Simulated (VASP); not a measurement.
All values below come from PBE GGA, VASP's PBE PAW potentials (set 64) (plane waves; VASP).

The input files of a VASP run:

KPOINTS:
```
Automatic mesh
0
Gamma
1 1 1
0 0 0
```

File POSCAR:
```
Cd27S26
1.0
  0.0000000000   8.9029342209   8.9029342209
  8.9029342209   0.0000000000   8.9029342209
  8.9029342209   8.9029342209   0.0000000000
Cd S
27 26
direct
  0.0000000000   0.0000000000   0.0000000000
  0.0000000000   0.0000000000   0.3333330000
  0.0000000000   0.0000000000   0.6666670000
  0.0000000000   0.3333330000   0.0000000000
  0.0000000000   0.3333330000   0.3333330000
  0.0000000000   0.3333330000   0.6666670000
  0.0000000000   0.6666670000   0.0000000000
  0.0000000000   0.6666670000   0.3333330000
  1.0000000000   0.6666670000   0.6666670000
  0.3333330000   0.0000000000   0.0000000000
  0.3333330000   0.0000000000   0.3333330000
  0.3333330000   0.0000000000   0.6666670000
  0.3333330000   0.3333330000   0.0000000000
  0.3367400000   0.3296740000   0.3320200000
  0.3316450000   0.3373030000   0.6650870000
  0.3333330000   0.6666670000   0.0000000000
  0.3343400000   0.6654370000   0.3364980000
  0.3333330000   0.6666670000   0.6666670000
  0.6666670000   0.0000000000   0.0000000000
  0.6666670000   0.0000000000   0.3333330000
  0.6666670000   1.0000000000   0.6666670000
  0.6666670000   0.3333330000   0.0000000000
  0.6676910000   0.3333540000   0.3316970000
  0.6666670000   0.3333330000   0.6666670000
  0.6666670000   0.6666670000   0.0000000000
  0.6666670000   0.6666670000   0.3333330000
  0.6666670000   0.6666670000   0.6666670000
  0.0833330000   0.0833330000   0.0833330000
  0.0833330000   0.0833330000   0.4166670000
  0.0833330000   0.0833330000   0.7500000000
  0.0833330000   0.4166670000   0.0833330000
  0.0833330000   0.4166670000   0.4166670000
  0.0833330000   0.4166670000   0.7500000000
  0.0833330000   0.7500000000   0.0833330000
  0.0833330000   0.7500000000   0.4166670000
  0.0833330000   0.7500000000   0.7500000000
  0.4166670000   0.0833330000   0.0833330000
  0.4166670000   0.0833330000   0.4166670000
  0.4166670000   0.0833330000   0.7500000000
  0.4166670000   0.4166670000   0.0833330000
  0.4166670000   0.4166670000   0.7500000000
  0.4166670000   0.7500000000   0.0833330000
  0.4166670000   0.7500000000   0.4166670000
  0.4166670000   0.7500000000   0.7500000000
  0.7500000000   0.0833330000   0.0833330000
  0.7500000000   0.0833330000   0.4166670000
  0.7500000000   0.0833330000   0.7500000000
  0.7500000000   0.4166670000   0.0833330000
  0.7500000000   0.4166670000   0.4166670000
  0.7500000000   0.4166670000   0.7500000000
  0.7500000000   0.7500000000   0.0833330000
  0.7500000000   0.7500000000   0.4166670000
  0.7500000000   0.7500000000   0.7500000000
```

**INCAR**
```
EDIFFG  =  -0.03   # ionic stop
ISIF  =  2   # forces and stress, cell fixed
GGA  =  PE
NUPDOWN  =  1
PREC  =  Normal
NSW  =  60   # most ionic steps
LORBIT  =  10
SIGMA  =  0.05   # width (eV)
LCHARG  =  .FALSE.
LASPH  =  .TRUE.
ENCUT  =  400
ISMEAR  =  0
EDIFF  =  1E-5   # SCF stop (eV)
NELMIN  =  4
LREAL  =  Auto   # projection in real space or not
ISYM  =  0
NELM  =  100   # most electronic steps
ISPIN  =  2   # spin-polarised
IBRION  =  2   # conjugate gradients
NELECT  =  481.0
ALGO  =  Fast   # Davidson, then RMM-DIIS
LWAVE  =  .FALSE.
SYSTEM  =  Cd27S26
LMAXMIX  =  4   # l cut-off of mixed one-centre charges
```

POTCAR, in this order: Cd S (PBE.64 set). Program: vasp_gam. The INCAR's line for the spin-polarised start is left out here.

Output of the run:

File OSZICAR:
```
...
RMM:   4    -0.153830806588E+03    0.16200E-03   -0.21595E-02  1168   0.298E-01    0.533E-01
RMM:   5    -0.153829925590E+03    0.88100E-03   -0.90082E-03  1160   0.160E-01    0.143E-01
RMM:   6    -0.153830048870E+03   -0.12328E-03   -0.14788E-03  1179   0.598E-02    0.113E-01
RMM:   7    -0.153829885965E+03    0.16291E-03   -0.66311E-04  1160   0.391E-02    0.461E-02
RMM:   8    -0.153829903806E+03   -0.17841E-04   -0.16163E-04  1068   0.201E-02    0.112E-02
RMM:   9    -0.153829905810E+03   -0.20047E-05   -0.25161E-05   774   0.873E-03
   4 F= -.15382991E+03 E0= -.15382991E+03  d E =-.360217E-01  mag=     1.0000
       N       E                     dE             d eps       ncg     rms          rms(c)
DAV:   1    -0.153800385101E+03    0.29519E-01   -0.79081E+01  1168   0.148E+01    0.213E+00
RMM:   2    -0.153853237608E+03   -0.52853E-01   -0.64014E-01  1160   0.158E+00    0.451E-01
RMM:   3    -0.153861487428E+03   -0.82498E-02   -0.90495E-02  1160   0.599E-01    0.478E-01
RMM:   4    -0.153861616221E+03   -0.12879E-03   -0.12558E-02  1170   0.224E-01    0.404E-01
RMM:   5    -0.153861000810E+03    0.61541E-03   -0.62184E-03  1161   0.127E-01    0.117E-01
RMM:   6    -0.153861023024E+03   -0.22214E-04   -0.79297E-04  1179   0.446E-02    0.922E-02
RMM:   7    -0.153860919498E+03    0.10353E-03   -0.35849E-04  1145   0.286E-02    0.351E-02
RMM:   8    -0.153860928943E+03   -0.94450E-05   -0.12840E-04  1012   0.170E-02    0.111E-02
RMM:   9    -0.153860928743E+03    0.20021E-06   -0.15434E-05   717   0.720E-03
   5 F= -.15386093E+03 E0= -.15386093E+03  d E =-.670446E-01  mag=     1.0000
       N       E                     dE             d eps       ncg     rms          rms(c)
DAV:   1    -0.153875203773E+03   -0.14275E-01   -0.29798E+01  1168   0.815E+00    0.713E-01
RMM:   2    -0.153889608914E+03   -0.14405E-01   -0.16620E-01  1160   0.747E-01    0.232E-01
RMM:   3    -0.153891879954E+03   -0.22710E-02   -0.23438E-02  1160   0.280E-01    0.207E-01
RMM:   4    -0.153891924879E+03   -0.44924E-04   -0.29891E-03  1167   0.102E-01    0.178E-01
RMM:   5    -0.153891822515E+03    0.10236E-03   -0.10392E-03  1159   0.540E-02    0.572E-02
RMM:   6    -0.153891855377E+03   -0.32862E-04   -0.13916E-04  1017   0.194E-02    0.421E-02
RMM:   7    -0.153891820337E+03    0.35040E-04   -0.74498E-05   981   0.130E-02    0.131E-02
RMM:   8    -0.153891821107E+03   -0.76949E-06   -0.44350E-05   894   0.955E-03
   6 F= -.15389182E+03 E0= -.15389182E+03  d E =-.308924E-01  mag=     1.0000
       N       E                     dE             d eps       ncg     rms          rms(c)
DAV:   1    -0.153840459017E+03    0.51361E-01   -0.19082E+02  1160   0.207E+01    0.178E+00
RMM:   2    -0.153939734924E+03   -0.99276E-01   -0.11301E+00  1160   0.206E+00    0.627E-01
RMM:   3    -0.153953771531E+03   -0.14037E-01   -0.14678E-01  1160   0.714E-01    0.537E-01
RMM:   4    -0.153954060090E+03   -0.28856E-03   -0.18757E-02  1167   0.262E-01    0.466E-01
RMM:   5    -0.153953314132E+03    0.74596E-03   -0.64505E-03  1161   0.135E-01    0.157E-01
RMM:   6    -0.153953609474E+03   -0.29534E-03   -0.11599E-03  1160   0.539E-02    0.113E-01
RMM:   7    -0.153953359784E+03    0.24969E-03   -0.41426E-04  1119   0.313E-02    0.426E-02
RMM:   8    -0.153953350871E+03    0.89129E-05   -0.43632E-04  1114   0.296E-02    0.207E-02
RMM:   9    -0.153953346078E+03    0.47931E-05   -0.46481E-05   908   0.130E-02
   7 F= -.15395335E+03 E0= -.15395335E+03  d E =-.924173E-01  mag=     1.0000
       N       E                     dE             d eps       ncg     rms          rms(c)
DAV:   1    -0.153418829698E+03    0.53452E+00   -0.80346E+02  1160   0.436E+01    0.374E+00
RMM:   2    -0.153939185168E+03   -0.52036E+00   -0.57550E+00  1160   0.522E+00    0.154E+00
RMM:   3    -0.153994489098E+03   -0.55304E-01   -0.60216E-01  1162   0.148E+00    0.118E+00
RMM:   4    -0.153996059806E+03   -0.15707E-02   -0.76826E-02  1168   0.541E-01    0.104E+00
RMM:   5    -0.153992306249E+03    0.37536E-02   -0.29692E-02  1161   0.283E-01    0.330E-01
RMM:   6    -0.153993609061E+03   -0.13028E-02   -0.58728E-03  1161   0.115E-01    0.232E-01
RMM:   7    -0.153992676257E+03    0.93280E-03   -0.10981E-03  1160   0.524E-02    0.128E-01
RMM:   8    -0.153992478465E+03    0.19779E-03   -0.33726E-03  1201   0.765E-02    0.527E-02
RMM:   9    -0.153992430099E+03    0.48366E-04   -0.30679E-04  1076   0.315E-02    0.155E-02
RMM:  10    -0.153992434259E+03   -0.41607E-05   -0.36583E-05   864   0.113E-02
   8 F= -.15399243E+03 E0= -.15399243E+03  d E =-.131506E+00  mag=     1.0000
       N       E                     dE             d eps       ncg     rms          rms(c)
DAV:   1    -0.153972472303E+03    0.19958E-01   -0.40095E+01  1180   0.899E+00    0.842E-01
RMM:   2    -0.153991693555E+03   -0.19221E-01   -0.22463E-01  1160   0.853E-01    0.240E-01
RMM:   3    -0.153994566772E+03   -0.28732E-02   -0.30899E-02  1160   0.317E-01    0.218E-01
RMM:   4    -0.153994553556E+03    0.13216E-04   -0.39176E-03  1162   0.115E-01    0.174E-01
RMM:   5    -0.153994462153E+03    0.91404E-04   -0.14810E-03  1160   0.613E-02    0.563E-02
RMM:   6    -0.153994482816E+03   -0.20664E-04   -0.13442E-04  1020   0.198E-02    0.400E-02
RMM:   7    -0.153994455253E+03    0.27563E-04   -0.86232E-05   999   0.138E-02    0.127E-02
RMM:   8    -0.153994457598E+03   -0.23450E-05   -0.37717E-05   859   0.887E-03
   9 F= -.15399446E+03 E0= -.15399446E+03  d E =-.133529E+00  mag=     1.0000
       N       E                     dE             d eps       ncg     rms          rms(c)
DAV:   1    -0.153959766511E+03    0.34689E-01   -0.80869E+01  1160   0.146E+01    0.194E+00
RMM:   2    -0.154013698690E+03   -0.53932E-01   -0.62938E-01  1160   0.156E+00    0.420E-01
RMM:   3    -0.154022253992E+03   -0.85553E-02   -0.89031E-02  1160   0.594E-01    0.499E-01
RMM:   4    -0.154022338028E+03   -0.84036E-04   -0.12090E-02  1171   0.221E-01    0.403E-01
RMM:   5    -0.154021950273E+03    0.38775E-03   -0.52319E-03  1161   0.118E-01    0.983E-02
RMM:   6    -0.154022017384E+03   -0.67111E-04   -0.62659E-04  1161   0.420E-02    0.784E-02
RMM:   7    -0.154021898111E+03    0.11927E-03   -0.25464E-04  1120   0.251E-02    0.314E-02
RMM:   8    -0.154021898622E+03   -0.51060E-06   -0.19470E-04  1056   0.193E-02    0.104E-02
RMM:   9    -0.154021898185E+03    0.43702E-06   -0.21705E-05   755   0.869E-03
  10 F= -.15402190E+03 E0= -.15402190E+03  d E =-.274406E-01  mag=     1.0000
       N       E                     dE             d eps       ncg     rms          rms(c)
DAV:   1    -0.154019569183E+03    0.23294E-02   -0.48260E+00  1200   0.351E+00    0.468E-01
RMM:   2    -0.154022719863E+03   -0.31507E-02   -0.36838E-02  1160   0.370E-01    0.973E-02
RMM:   3    -0.154023226098E+03   -0.50624E-03   -0.52897E-03  1160   0.145E-01    0.120E-01
RMM:   4    -0.154023225473E+03    0.62501E-06   -0.70936E-04  1166   0.533E-02    0.935E-02
RMM:   5    -0.154023205090E+03    0.20384E-04   -0.31729E-04  1151   0.291E-02    0.234E-02
RMM:   6    -0.154023206289E+03   -0.11988E-05   -0.34332E-05   827   0.992E-03
  11 F= -.15402321E+03 E0= -.15402321E+03  d E =-.287487E-01  mag=     1.0000
       N       E                     dE             d eps       ncg     rms          rms(c)
DAV:   1    -0.154019085343E+03    0.41197E-02   -0.10512E+01  1164   0.579E+00    0.859E-01
RMM:   2    -0.154027429407E+03   -0.83441E-02   -0.10008E-01  1160   0.632E-01    0.188E-01
RMM:   3    -0.154028767304E+03   -0.13379E-02   -0.14487E-02  1160   0.248E-01    0.224E-01
RMM:   4    -0.154028681288E+03    0.86016E-04   -0.19077E-03  1161   0.908E-02    0.150E-01
RMM:   5    -0.154028649545E+03    0.31744E-04   -0.95833E-04  1160   0.504E-02    0.460E-02
RMM:   6    -0.154028642969E+03    0.65758E-05   -0.11235E-04   946   0.173E-02    0.304E-02
RMM:   7    -0.154028633801E+03    0.91677E-05   -0.10317E-04  1012   0.143E-02    0.119E-02
RMM:   8    -0.154028633989E+03   -0.18802E-06   -0.12999E-05   699   0.644E-03
  12 F= -.15402863E+03 E0= -.15402863E+03  d E =-.542770E-02  mag=     1.0000
```

File OUTCAR:
```
------------------------ aborting loop because EDIFF is reached ----------------------------------------
  FORCE on cell =-STRESS in cart. coord.  units (eV):
  Direction    XX          YY          ZZ          XY          YZ          ZX
  --------------------------------------------------------------------------------------
  Total        4.1402619      4.1867003      4.1891842     -0.0040360      0.1488354      0.0195037
  in kB        4.7001196      4.7528375      4.7556573     -0.0045818      0.1689613      0.0221410
  external PRESSURE =       4.7362048 kB  Pullay stress =       0.0000000 kB
  volume of cell :     1411.33
      direct lattice vectors                 reciprocal lattice vectors
     0.000000000  8.902934221  8.902934221    -0.056161260  0.056161260  0.056161260
     8.902934221  0.000000000  8.902934221     0.056161260 -0.056161260  0.056161260
     8.902934221  8.902934221  0.000000000     0.056161260  0.056161260 -0.056161260
  FREE ENERGIE OF THE ION-ELECTRON SYSTEM (eV)
  ---------------------------------------------------
  free  energy   TOTEN  =      -154.0286339894 eV

  energy  without entropy=     -154.0286339894  energy(sigma->0) =     -154.02863399

 total charge

# of ion       s       p       d       tot
------------------------------------------
    1        0.419   0.298   9.563  10.279
    2        0.417   0.284   9.562  10.263
    3        0.419   0.299   9.563  10.281
    4        0.417   0.284   9.562  10.262
    5        0.417   0.285   9.562  10.263
    6        0.417   0.297   9.563  10.277
    7        0.419   0.299   9.563  10.281
    8        0.417   0.297   9.563  10.277
    9        0.417   0.296   9.563  10.276
   10        0.417   0.284   9.562  10.263
   11        0.417   0.284   9.562  10.262
   12        0.417   0.297   9.563  10.277
   13        0.417   0.284   9.562  10.262
   14        0.436   0.241   9.547  10.224
   15        0.437   0.237   9.547  10.220
   16        0.417   0.297   9.563  10.277
   17        0.437   0.238   9.547  10.221
   18        0.417   0.296   9.563  10.276
   19        0.419   0.299   9.563  10.281
   20        0.417   0.296   9.563  10.276
   21        0.417   0.297   9.563  10.277
   22        0.417   0.296   9.563  10.276
   23        0.436   0.239   9.547  10.223
   24        0.417   0.296   9.563  10.276
   25        0.417   0.297   9.563  10.277
   26        0.417   0.296   9.563  10.276
   27        0.420   0.297   9.563  10.280
   28        1.324   2.398   0.000   3.721
   29        1.324   2.398   0.000   3.722
   30        1.324   2.400   0.000   3.724
   31        1.324   2.398   0.000   3.722
   32        1.327   2.382   0.000   3.709
   33        1.327   2.381   0.000   3.708
   34        1.324   2.400   0.000   3.724
   35        1.327   2.381   0.000   3.708
   36        1.324   2.400   0.000   3.724
   37        1.324   2.398   0.000   3.722
   38        1.327   2.382   0.000   3.708
   39        1.327   2.381   0.000   3.708
   40        1.327   2.382   0.000   3.708
   41        1.327   2.381   0.000   3.708
   42        1.327   2.381   0.000   3.708
   43        1.327   2.381   0.000   3.708
   44        1.323   2.398   0.000   3.721
   45        1.324   2.400   0.000   3.724
   46        1.327   2.381   0.000   3.708
   47        1.324   2.400   0.000   3.724
   48        1.327   2.381   0.000   3.708
   49        1.327   2.382   0.000   3.709
   50        1.323   2.398   0.000   3.721
   51        1.324   2.400   0.000   3.724
   52        1.323   2.398   0.000   3.721
   53        1.323   2.398   0.000   3.722
--------------------------------------------------
tot         45.799  69.868 258.129 373.796

 magnetization (x)

# of ion       s       p       d       tot
------------------------------------------
    1        0.015   0.000  -0.001   0.015
    2        0.004   0.001  -0.000   0.004
    3        0.015   0.000  -0.001   0.015
    4        0.004   0.001  -0.000   0.004
    5        0.004   0.001  -0.000   0.004
    6        0.012   0.000  -0.000   0.012
    7        0.015   0.000  -0.001   0.015
    8        0.012   0.000  -0.000   0.012
    9        0.012   0.000  -0.000   0.012
   10        0.004   0.001  -0.000   0.004
   11        0.004   0.001  -0.000   0.004
   12        0.012   0.000  -0.000   0.012
   13        0.004   0.001  -0.000   0.004
   14       -0.000   0.006  -0.000   0.005
   15       -0.000   0.006  -0.000   0.006
   16        0.012   0.000  -0.000   0.012
   17       -0.000   0.006  -0.000   0.006
   18        0.012   0.000  -0.000   0.012
   19        0.015   0.000  -0.001   0.015
   20        0.012   0.000  -0.000   0.012
   21        0.012   0.000  -0.000   0.012
   22        0.012   0.000  -0.000   0.012
   23       -0.000   0.006  -0.000   0.005
   24        0.012   0.000  -0.000   0.012
   25        0.012   0.000  -0.000   0.012
   26        0.012   0.000  -0.000   0.012
   27        0.016   0.001  -0.001   0.016
   28        0.007  -0.001   0.000   0.006
...
```
(Selected blocks of OUTCAR.)

File CONTCAR:
```
Cd27S26
   1.00000000000000
     0.0000000000000000    8.9029342209000006    8.9029342209000006
     8.9029342209000006    0.0000000000000000    8.9029342209000006
     8.9029342209000006    8.9029342209000006    0.0000000000000000
  Cd              S
    27    26
Direct
     0.0002680734334694    0.9997878162738727    0.9999255118492091
     0.9996851980098539    0.9991924667973878    0.3340763308276454
     0.9999921051950438    0.9999192404571950    0.6666469909701124
     0.9997854962060535    0.3339554539763690    0.9991080697989485
     0.9995820250173636    0.3339662606205769    0.3340127178934354
     0.0005473557308040    0.3334357451166369    0.6666007832454682
     0.0000611614932689    0.6667270186084977    0.9999224640819769
     0.0009926386070203    0.6662431870740744    0.3334260966819332
     0.9998807555080832    0.6666794465098965    0.6667392902810860
     0.3341578469126607    0.9993196480183978    0.9993057314300104
     0.3339839948151032    0.9992443668899761    0.3339187840593488
     0.3334260650407944    0.0007815742506270    0.6664610806246232
     0.3340191268969978    0.3340162609571102    0.9990259135492686
     0.3423773427824317    0.3420659503765314    0.3419908172698988
     0.3431587116948196    0.3440171645063112    0.6357717517713189
     0.3333798587571614    0.6663088631628817    0.0009944753452436
     0.3428638939958008    0.6370978589513900    0.3437127486731785
     0.3338209938282559    0.6663634885043720    0.6665498873570701
     0.6665742573679064    0.9999265195628453    0.0000521074805060
     0.6666653980043814    0.0001861544377111    0.3334488832545015
     0.6657020212107779    0.0009440501531415    0.6667391685668917
     0.6667289516720132    0.3334192937566465    0.0002149355038352
     0.6393621396075260    0.3424581508062375    0.3425190287722465
     0.6661064316564717    0.3334032597101099    0.6663602492766165
     0.6660869737980588    0.6668687197001772    0.0005405767548645
     0.6664416679326373    0.6663757751371246    0.3335378573464350
     0.6666914356151801    0.6668112630102031    0.6668292853835334
     0.0835379613544410    0.0833832747643544    0.0834915738486146
     0.0834357193229550    0.0833638264884291    0.4164795529124667
     0.0834391906636920    0.0834292858493444    0.7498052592316633
     0.0834466976439138    0.4164322164270823    0.0833720703546695
     0.0896666678910800    0.4152712270356934    0.4155374859368223
     0.0902395264140836    0.4154615949594062    0.7456591177412095
     0.0834852553320269    0.7497462909280149    0.0835835205813071
     0.0899304172321041    0.7459364500843249    0.4155478674780604
     0.0835584767234256    0.7499490381492530    0.7499552601111465
     0.4164428502872180    0.0834057036617018    0.0833837823405246
     0.4155350118578127    0.0896668645918144    0.4153792702362584
     0.4149802107336988    0.0904500145560561    0.7460549003065070
     0.4155685406674708    0.4153564735891764    0.0895525262268504
     0.4152774817894447    0.4152759533865720    0.7456011570724492
     0.4151761598957093    0.7460364144503540    0.0902946216293802
     0.4154105001023999    0.7456384959292351    0.4154376256605957
     0.4162899922718580    0.7503438198733617    0.7504545988777975
     0.7499385565822808    0.0833569595124768    0.0834172186440829
     0.7461519874045853    0.0896465069509377    0.4155147878621868
     0.7499214505357332    0.0832912268578380    0.7500214041556559
     0.7461215639053326    0.4155405286987245    0.0896864971643367
     0.7463682257674943    0.4152565176363108    0.4153471104941860
     0.7502704108234491    0.4163953279049541    0.7498369913469199
     0.7501035883112417    0.7499067306360425    0.0834121241172741
     0.7505920811850268    0.7498323582782056    0.4164227254788657
     0.7498525545115758    0.7505469014740239    0.7502884121409559
```

The cell is charged, with a uniform compensating background. The supercell is sampled at Γ alone, which is coarse: total energies, pressure and levels can be off, energies of defects by several tenths of an eV. The run has a spin-polarised start.

The cell is a supercell of zincblende CdS with one sulfur vacancy, charge -1. The site moments show that the unpaired electron is spread over the whole cell, as in a conduction-band state, and isn't localised at the vacancy, so this run doesn't show a bound -1 state of the defect.
